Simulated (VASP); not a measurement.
Computed with r2SCAN meta-GGA, VASP's PBE PAW potentials (set 64) (plane waves; VASP).

The input files of a VASP run:

INCAR:
```
SYSTEM = BaGaSiH
PREC = Accurate
ENCUT = 400
EDIFF = 1E-6
NELM = 100
ALGO = Normal
LREAL = .FALSE.
LASPH = .TRUE.
ISMEAR = 0
SIGMA = 0.05
METAGGA = R2SCAN
LMIXTAU = .TRUE.
LMAXMIX = 4
LWAVE = .FALSE.
LCHARG = .FALSE.
IBRION = 2
ISIF = 3
NSW = 60
EDIFFG = -0.02
```

POSCAR:
```
BaGaSiH
1
    4.2799735402     0.0000000000     0.0000000000
   -2.1399867701     3.7065662575    -0.0000000000
    0.0000000000     0.0000000000     5.2520513987
Ba Ga Si H
1 1 1 1
Direct
  0.0000000000   0.0000000000   0.0005307386
  0.6666670000   0.3333330000   0.5424846869
  0.3333330000   0.6666670000   0.4587662159
  0.6666670000   0.3333330000   0.8719183585
```

**KPOINTS**
```
Automatic
0
G
6 6 4
```

POTCAR, in this order: Ba_sv Ga_d Si H (PBE.64 set). Program: vasp_std.

### Question
What will the output report for the number of irreducible k-points (NKPTS), number of bands (NBANDS), largest plane-wave count, number of space-group operations, FFT grid (NGX, NGY, NGZ)?

### Answer

```
Quantity                                      Result
--------------------------------------  ------------
number of irreducible k-points (NKPTS)            24
number of bands (NBANDS)                          18
largest plane-wave count                        1536
number of space-group operations                   6
FFT grid (NGX, NGY, NGZ)                28 × 28 × 36
```

The structure comes from a computed database's BaGaSiH entry (P3m1); how it stands against other phases isn't given here. It was relaxed first. The start is the result of an earlier pass.
